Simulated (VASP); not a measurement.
**A VASP study of SnTe (SCAN): structure first, properties next**

What structure does SnTe take at this level, and what are its properties? The steps: relaxing cell and atoms (SCAN), second relaxation, single point with fields (SCAN), bands along the symmetry lines (SCAN), density of states (SCAN), zone-centre phonons (SCAN) and bands along the symmetry lines (SCAN + SOC). Left out of this account: 1 further run (core levels: core levels are not valid at this level). The start is a cell from a database of measured crystal structures.

Program: VASP 6.6.1. Level of theory: SCAN; plane waves and PAW (Sn_d, Te), in the first sound run; inputs show where later runs differ. Results are calculated unless marked as measured.

Report form: the programs' logs are mostly left out.

The database entry behind the starting cell differs from later determinations by our own check (about 0.3 % short), so it need not match the best structure at ambient conditions.

## Step 1: The starting structure

Before any relaxation, the start is as follows. The structure is cubic, space group Fm-3m (No. 225). Conventional cell: a = 6.302 Å, b = 6.302 Å, c = 6.302 Å, α = 90.00°, β = 90.00°, γ = 90.00°. Sn has 6 Te at 3.15 Å nearest. Nearest to Te lie 6 Sn at 3.15 Å. Farther neighbours and most contacts between anions are not listed.

## Step 2: Relaxing cell and atoms (SCAN)

Properties are meant for the cell that this level of theory prefers, so cell and atoms are relaxed first (ISIF = 3) until forces and stress are small; EDIFFG sets the threshold. SCAN adds the kinetic-energy density; it is numerically more delicate than r2SCAN.

File INCAR:

```
SYSTEM = SnTe
PREC = Accurate
ENCUT = 400
EDIFF = 1E-06
NELM = 100
ISMEAR = 0
SIGMA = 0.05
LREAL = .FALSE.
ALGO = Normal
METAGGA = SCAN
LASPH = .TRUE.
NBANDS = 16
LORBIT = 11
LWAVE = .FALSE.
LCHARG = .FALSE.
KPAR = 2
IBRION = 2
NSW = 60
ISIF = 3
EDIFFG = -0.01
```

File POSCAR:

```
SnTe
1.0
    0.0000000000      3.1508500000      3.1508500000
    3.1508500000      0.0000000000      3.1508500000
    3.1508500000      3.1508500000      0.0000000000
Sn Te
1 1
Direct
    0.0000000000      0.0000000000      0.0000000000
    0.5000000000      0.5000000000      0.5000000000
```

File KPOINTS:

```
Automatic mesh
0
Gamma
7 7 7
0 0 0
```

PAW data sets: Sn_d and Te (PBE family, release 64).

Run with:

```console
$ mpirun -np 2 vasp_std
```

Elapsed: 2.9 min, on 2 MPI ranks of Intel Xeon Platinum 8488C (Sapphire Rapids), shared host; peak memory 0.36 GiB; 5.8 min of CPU time.

The gap is read on the k-mesh alone, so it is an upper bound where the band edges lie off the mesh. The PAW data sets were made with PBE, which is usual practice but a small mismatch for other functionals. The run keeps the 48 symmetry operations of its start, so it cannot find a distortion of lower symmetry.

Step by step:

```csv
step,energy less that of the first step (eV),largest force (eV/Å),pressure (GPa),volume (Å³)
1,0.0000,0.0000,0.83,62.56
2,-0.0018,0.0000,-0.29,64.04
3,-0.0024,0.0000,0.09,63.53
4,-0.0024,0.0000,0.00,63.65
```

```csv
"conventional cell, symmetrised",before,after,change
a (Å),6.302,6.338,+0.6 %
b (Å),6.302,6.338,+0.6 %
c (Å),6.302,6.338,+0.6 %
volume (Å³/atom),31.28,31.82,+1.7 %
```

Final coordinates:

```xyz
2
Lattice="0.0000 3.1690 3.1690 3.1690 0.0000 3.1690 3.1690 3.1690 0.0000" Properties=species:S:1:pos:R:3 pbc="T T T"
Sn    0.0000    0.0000    0.0000
Te    3.1690    3.1690    3.1690
```

This step gave:

```
electrons                       : 20
bands                           : 16
irreducible k-points            : 20
symmetry operations             : 48
free energy (TOTEN)             : -73.5548 eV
Fermi energy                    : 6.678 eV
pressure                        : -8.28e-4 GPa
metallic                        : no
valence top at k                : 0.4286, 0, 0
conduction bottom at k          : 0.4286, 0, 0
least direct gap at k           : 0.4286, 0, 0
SCF cycles over all ionic steps : 47
gap on the k-mesh               : 0.6355 eV
least direct gap on the k-mesh  : 0.6355 eV
```

It ends with forces that vanish by symmetry and a pressure of 0.00 GPa. The volume lies +1.7 % from that of the database's start.

## Step 3: Second relaxation

A relaxation keeps the plane waves of the cell it began with, so it is repeated from the new cell, on a basis made for it.

INCAR is that of step 2.

File POSCAR:

```
SnTe
1.0
    0.0000000000      3.1689865818      3.1689865818
    3.1689865818      0.0000000000      3.1689865818
    3.1689865818      3.1689865818      0.0000000000
Sn Te
1 1
Direct
    0.0000000000      0.0000000000      0.0000000000
    0.5000000000      0.5000000000      0.5000000000
```

KPOINTS is that of step 2.

Run with:

```console
$ mpirun -np 2 vasp_std
```

It took 66 s on 2 MPI ranks; peak memory 0.35 GiB.

Little changed from the start: no atom moved by 0.005 Å and no cell edge by 0.1 %.

Numbers from this step:

| Quantity | Value |
| --- | --- |
| free energy (TOTEN) | -73.5553 eV |
| pressure | 0.01106 GPa |
| SCF cycles over all ionic steps | 17 |

It ends with forces that vanish by symmetry and a pressure of 0.01 GPa. The volume moved by under 0.01 %: the run met its threshold at the first step.

## Step 4: Single point with fields (SCAN)

The relaxed cell gets a fresh self-consistent run, on a basis set for its own volume, to fix the density and to check the remaining stress.

INCAR, as its differences from that of step 3:

```diff
@@ -14,7 +14,5 @@
 LWAVE = .FALSE.
-LCHARG = .FALSE.
-KPAR = 2
-IBRION = 2
-NSW = 60
-ISIF = 3
-EDIFFG = -0.01
+LCHARG = .TRUE.
+ISIF = 2
+LELF = .TRUE.
+LVHAR = .TRUE.
```

POSCAR is that of step 3.

KPOINTS is that of step 3.

Run with:

```console
$ mpirun -np 2 vasp_std
```

Elapsed: 60 s, on 2 MPI ranks; peak memory 0.3 GiB.

Numbers from this step:

```
SCF cycles : 17
```

Valence electrons inside each PAW sphere by angular momentum. Sphere charges, by row:

```csv
atom,s (e),p (e),d (e),tot (e)
Sn1,1.322,0.756,9.976,12.05
Te2,1.37,1.949,0.029,3.348
```

Valence density in the ac plane of the conventional cell at fractional y = 0.000, with atoms of Sn and Te within 0.2 Å of it. It is the smooth field of the valence electrons, not physical close to the nuclei.

Ten steps, logarithmic in the rise over the least value, from '_' (0 e/Å³) to '@' (11 e/Å³), each cell a mean:
```
@@%%++==----====--::--====----==##@@
##**==------============------==++##
====----------========----------====
------------------==----------------
------------------------------------
====------------====--------------==
======--------==++**++==--------====
--======----==**%%%%##++------====--
__--====----==##@@@@%%**==--======::
::--====----==##@@@@%%++==----====--
======------==++####**==------======
====----------========----------====
==----------------------------------
------------------------------------
==--------------======------------==
**++==--------==========--------==++
%%##++------====----======----==**%%
@@%%**==--======::__--====----==##@@
```
Columns run along a (6.3 Å), rows up along c (6.3 Å), edges of the conventional cell, whose origin can differ from the input's. Atoms in or near the plane, at fractional coordinates: Sn at (0.00, 0.00), Sn at (0.50, 0.50), Te at (0.50, 0.00), Te at (0.00, 0.50).

Electrostatic potential energy in the ac plane of the conventional cell at fractional y = 0.000, with atoms of Sn and Te within 0.2 Å of it. With pseudopotentials it is smooth inside the atoms' cores, unlike the true potential.

Values in eV, 10 rows by 16 columns, each cell a mean:
```
-84 -60 -19  -2   0  -8 -46 -80 -86 -64 -20  -2   0  -8 -43 -78
-18 -10  -2   1   2   0  -6 -16 -19 -10  -2   2   2   0  -6 -15
 -2   0   1   2   3   2   0  -1  -1   0   1   2   3   2   0  -1
-36 -21  -5   1   1  -2 -12 -29 -34 -20  -4   0   1  -1 -13 -32
-94 -74 -26  -2  -1 -10 -52 -89 -94 -71 -24  -2  -1 -11 -56 -90
-86 -64 -20  -2   0  -8 -43 -78 -84 -60 -19  -2   0  -8 -46 -80
-19 -10  -2   2   2   0  -6 -15 -18 -10  -2   1   2   0  -6 -16
 -1   0   1   2   3   2   0  -1  -2   0   1   2   3   2   0  -1
-34 -20  -4   0   1  -1 -13 -32 -36 -21  -5   1   1  -2 -12 -29
-94 -71 -24  -2  -1 -11 -56 -90 -94 -74 -26  -2  -1 -10 -52 -89
```
Columns run along a (6.3 Å; values clipped at the 3rd and 97th percentile), rows up along c (6.3 Å), edges of the conventional cell, whose origin can differ from the input's. Atoms in or near the plane, at fractional coordinates: Sn at (0.00, 0.00), Sn at (0.50, 0.50), Te at (0.50, 0.00), Te at (0.00, 0.50).

ELF in the ac plane of the conventional cell at fractional y = 0.000, with atoms of Sn and Te within 0.2 Å of it. It is the smooth field of the valence electrons, not physical close to the nuclei.

Ten even steps from '0' (0.08) to '9' (0.84), each cell a mean:
```
114447997789964431
244336999999843443
443214799998621344
432101467875200134
653100134442000246
987411234433102689
999732344444325899
899853441124347998
689964421314448997
789964431114447997
999843443244336999
998621344443214799
875200134432101467
442000246653100134
433102689987411234
444325899999732344
124347998899853441
314448997689964421
```
Columns run along a (6.3 Å), rows up along c (6.3 Å), edges of the conventional cell, whose origin can differ from the input's. Atoms in or near the plane, at fractional coordinates: Sn at (0.00, 0.00), Sn at (0.50, 0.50), Te at (0.50, 0.00), Te at (0.00, 0.50).

In this run the pressure is 0.01 GPa, small enough to go on.

## Step 5: Bands along the symmetry lines (SCAN)

The mesh alone shows little of the dispersion and can miss band extrema, so KPOINTS_OPT adds a path through the symmetry points after the self-consistent cycle.

File INCAR:

```
SYSTEM = SnTe
PREC = Accurate
ENCUT = 400
EDIFF = 1E-06
NELM = 100
ISMEAR = 0
SIGMA = 0.05
LREAL = .FALSE.
ALGO = Normal
METAGGA = SCAN
LASPH = .TRUE.
NBANDS = 22
LORBIT = 11
LWAVE = .FALSE.
LCHARG = .FALSE.
KPAR = 2
```

POSCAR is that of step 4.

KPOINTS is that of step 4.

File KPOINTS_OPT:

```
Line mode
16
Line-mode
Reciprocal
  0.00000000   0.00000000   0.00000000 GAMMA
  0.50000000   0.00000000   0.50000000 X

  0.50000000   0.00000000   0.50000000 X
  0.50000000   0.25000000   0.75000000 W

  0.50000000   0.25000000   0.75000000 W
  0.37500000   0.37500000   0.75000000 K

  0.37500000   0.37500000   0.75000000 K
  0.00000000   0.00000000   0.00000000 GAMMA

  0.00000000   0.00000000   0.00000000 GAMMA
  0.50000000   0.50000000   0.50000000 L

  0.50000000   0.50000000   0.50000000 L
  0.62500000   0.25000000   0.62500000 U

  0.62500000   0.25000000   0.62500000 U
  0.50000000   0.25000000   0.75000000 W

  0.50000000   0.25000000   0.75000000 W
  0.50000000   0.50000000   0.50000000 L

  0.50000000   0.50000000   0.50000000 L
  0.37500000   0.37500000   0.75000000 K

  0.62500000   0.25000000   0.62500000 U
  0.50000000   0.00000000   0.50000000 X
```

Run with:

```console
$ mpirun -np 2 vasp_std
```

Wall time 4.6 min (2 MPI ranks); peak memory 0.35 GiB; 9.1 min of CPU time.

Spin-orbit coupling is off here; with elements this heavy it splits and shifts levels by tenths of an eV or more.

Numbers from this step:

```
bands                             : 22
Fermi energy                      : 6.705 eV
pressure                          : 0.009528 GPa
least gap on mesh and path        : 0.03970 eV
least direct gap on mesh and path : 0.03970 eV
valence top at k                  : 0.5, 0.5, 0.5
conduction bottom at k            : 0.5, 0.5, 0.5
least direct gap at k             : 0.5, 0.5, 0.5
```

Electronic bands along the path, in eV, zero at the valence-band top; v1 is the highest filled band, c1 the lowest empty one:

```csv
point,v4,v3,v2,v1,c1,c2,c3,c4
Γ,-5.08,-2.36,-2.36,-2.36,3.28,3.28,3.28,5.09
0.47 of the way,-6.69,-3.18,-3.18,-1.84,1.59,3.44,3.76,3.76
X,-6.98,-5.78,-3.96,-3.96,2.49,4.90,4.90,6.45
0.47 of the way,-7.46,-5.61,-4.29,-2.90,3.15,3.16,5.14,6.07
W,-7.89,-5.03,-5.03,-0.95,0.70,4.85,4.85,6.17
0.47 of the way,-7.90,-5.28,-4.43,-1.71,1.50,4.12,5.21,5.43
K,-7.93,-5.38,-3.44,-2.90,2.94,3.15,4.41,5.64
0.47 of the way,-7.57,-3.75,-1.77,-0.43,0.50,0.51,3.79,5.55
Γ,-5.08,-2.36,-2.36,-2.36,3.28,3.28,3.28,5.09
0.53 of the way,-7.28,-2.20,-2.20,-1.01,1.34,1.34,1.50,5.57
L,-8.83,-1.93,-1.93,0.00,0.04,0.21,0.21,8.21
0.47 of the way,-8.58,-3.72,-2.61,-1.70,1.23,1.46,3.10,6.44
U,-7.93,-5.38,-3.44,-2.90,2.94,3.15,4.41,5.64
0.47 of the way,-7.91,-5.30,-4.30,-1.88,1.69,4.02,5.06,5.48
W,-7.89,-5.03,-5.03,-0.95,0.70,4.85,4.85,6.17
0.53 of the way,-8.50,-3.80,-3.42,-1.06,0.36,2.69,3.34,6.47
L,-8.83,-1.93,-1.93,0.00,0.04,0.21,0.21,8.21
0.47 of the way,-8.58,-3.72,-2.61,-1.70,1.23,1.46,3.10,6.44
K,-7.93,-5.38,-3.44,-2.90,2.94,3.15,4.41,5.64
jump to U,-7.93,-5.38,-3.44,-2.90,2.94,3.15,4.41,5.64
0.47 of the way,-7.36,-5.67,-3.81,-3.58,2.92,4.15,4.44,6.19
X,-6.98,-5.78,-3.96,-3.96,2.49,4.90,4.90,6.45
```

Of the projections kept (Sn, Te), the largest for each band there; the rest of the weight can lie on other orbitals:

```csv
point,v4,v3,v2,v1,c1,c2,c3,c4
Γ,Sn 0.64,Te 0.75,Te 0.75,Te 0.75,Sn 0.75,Sn 0.75,Sn 0.75,Te 0.52
X,Sn 0.89,Te 0.60,Te 0.65,Te 0.65,Sn 0.53,Sn 0.59,Sn 0.59,Te 0.57
W,Sn 0.92,Te 0.61,Te 0.61,Te 0.76,Sn 0.86,Te 0.74,Te 0.74,Sn 0.74
K,Sn 0.90,Te 0.61,Te 0.68,Sn 0.50,Sn 0.62,Te 0.55,Sn 0.75,Te 0.61
Γ,Sn 0.64,Te 0.75,Te 0.75,Te 0.75,Sn 0.75,Sn 0.75,Sn 0.75,Te 0.52
L,Sn 0.85,Te 0.93,Te 0.93,Sn 0.66,Te 0.52,Sn 0.92,Sn 0.92,Te 0.71
```

The path lowers the gap by 0.60 eV against the mesh alone, so a band edge lies off the mesh.

## Step 6: Density of states (SCAN)

Here the states are counted by energy and projected on the atoms. The mesh is finer than in the run before.

INCAR, as its differences from that of step 5:

```diff
@@ -5,3 +5,3 @@
 NELM = 100
-ISMEAR = 0
+ISMEAR = -5
 SIGMA = 0.05
@@ -16 +16,2 @@
 KPAR = 2
+NEDOS = 2001
```

POSCAR is that of step 5.

File KPOINTS:

```
Automatic mesh
0
Gamma
11 11 11
0 0 0
```

Run with:

```console
$ mpirun -np 2 vasp_std
```

Wall time 2.9 min (2 MPI ranks); peak memory 0.39 GiB; 5.7 min of CPU time.

This step gave:

| Property | Result |
| --- | --- |
| irreducible k-points | 56 |
| free energy (TOTEN) | -73.5533 eV |
| Fermi energy | 6.512 eV |
| pressure | 0.07499 GPa |
| valence top at k | 0.4545, 0, 0 |
| conduction bottom at k | 0.4545, 0, 0 |
| least direct gap at k | 0.4545, 0, 0 |
| gap on the k-mesh | 0.4400 eV |
| least direct gap on the k-mesh | 0.4400 eV |

The density of states has structure finer than the step of the table below, so its rows give means over 1 eV, whole bins alone (the curve runs from -12.0 to 7.35 eV). Peaks (eV: height): total -11.5: 3.59, -8.6: 9.26, -7.9: 1.90, 0.9: 2.18; Te p -8.6: 0.794, -2.2: 0.661, -1.0: 0.545, 3.6: 0.359; Sn p 0.9: 0.818, 3.4: 0.474, 4.6: 0.371, 5.9: 0.294; Sn s -8.6: 4.37, -7.9: 0.955; Te s -11.5: 2.35.

States under -12.0 eV and over 7.3 eV are left out; flat bands give spikes narrower than the energy grid, so sums over such rows miss the true count of states. Table of density of states by energy, zero at the valence-band top; means over each step; values in states/eV/cell:

```csv
energy (eV),total,Te p,Sn p,Sn s,Te s
-11,0.252,6.8e-5,0.00260,0.00242,0.165
-10,0,0,0,0,0
-9,0.338,0.0290,4.0e-4,0.160,0.00240
-8,1.25,0.0858,0.00570,0.614,0.0450
-7,0.593,0.0352,0.00441,0.281,0.0663
-6,0.113,0.00695,0.00146,0.0491,0.0227
-5,0.509,0.119,0.0745,0.0138,0.00455
-4,1.26,0.343,0.184,0.0179,0.00602
-3,1.63,0.505,0.212,0.0332,0.0105
-2,1.41,0.491,0.138,0.0613,0.0111
-1,1.11,0.341,0.0976,0.145,0.0147
0,0.0732,0.0180,0.00847,0.0112,0.00199
1,1.43,0.103,0.518,0.0160,0.0569
2,1.14,0.162,0.352,0.0283,0.0325
3,1.49,0.251,0.367,0.0331,0.0211
4,1.43,0.282,0.315,0.0197,0.00915
5,1.43,0.213,0.292,0.0102,0.00738
6,1.12,0.109,0.159,0.00236,0.00388
```

The gap on this mesh is 0.44 eV, over the 0.04 eV of the band run, since this mesh misses a band edge. In the top eV of the valence band the largest shares in the PAW spheres are Te p 30 %, Sn s 15 % and Sn p 9 %; in the lowest eV of the conduction band, Sn p 36 % and Te p 7 %. The rest lies in smaller channels or between the spheres.

## Step 7: Zone-centre phonons (SCAN)

Zone-centre modes test whether the atoms sit at a minimum within this cell. IBRION = 6 takes the force constants from differences of forces between displaced cells, so the forces must be tight.

File INCAR:

```
SYSTEM = SnTe
PREC = Accurate
ENCUT = 400
EDIFF = 1E-08
NELM = 100
ISMEAR = 0
SIGMA = 0.05
LREAL = .FALSE.
ALGO = Normal
METAGGA = SCAN
LASPH = .TRUE.
NBANDS = 16
LORBIT = 11
LWAVE = .FALSE.
LCHARG = .FALSE.
KPAR = 2
IBRION = 6
NFREE = 2
POTIM = 0.015
ISIF = 2
NSW = 1
```

POSCAR is that of step 6.

File KPOINTS:

```
Automatic mesh
0
Gamma
7 7 7
0 0 0
```

Run with:

```console
$ mpirun -np 2 vasp_std
```

Wall time 7 min (2 MPI ranks); peak memory 0.4 GiB; 14 min of CPU time.

The last energy, forces, stress and levels in OUTCAR belong to the last displaced cell, not to the cell of POSCAR.

Numbers from this step:

| Property | Result |
| --- | --- |
| bands | 16 |
| irreducible k-points | 20 |
| pressure of the cell | 0.01109 GPa |
| largest force of the cell | 0 eV/Å |

Transverse limit, no LO-TO splitting. The modes at Γ (shares of kinetic energy by element, %) (negative means imaginary):

```csv
mode,frequency (cm⁻¹),symmetry,Sn %,Te %
1,-62.9,T1u,38,62
2,-62.9,T1u,38,62
3,-62.9,T1u,38,62
4,8.9,acoustic,62,38
5,8.9,acoustic,62,38
6,8.9,acoustic,62,38
```

Displacements in mode 2 (-62.9 cm⁻¹), the largest set to 1:
```
Sn1  0.00  0.00 -0.81
Te2  0.00  0.00  1.00
```

The three acoustic modes lie within 8.9 cm⁻¹ of zero, but 3 optical modes are imaginary, so the cell is a saddle point and not a minimum. By the characters of their eigenvectors the optical modes sort into (cm⁻¹) infrared active: T1u 63i.

[end of part 1 of 2]

[Lines on the potential files, build, host, timing and source positions are cut from VASP's logs without a mark.]

[Logs are printed without paths, hosts, clocks, repeated set-up lines and the standing remarks that a program may print on its own settings, such as how far it seeks lower states.]

[Hosts, paths, dates, database ids (printed as entryN), source tags and the programs' standing remarks are cut or masked in the printed files.]

[A measured line is paired with the nearest computed mode of its activity, which favours agreement.]

[In band tables of VASP the shares of atoms and orbitals are scaled to a sum of 1 inside the atoms' spheres.]
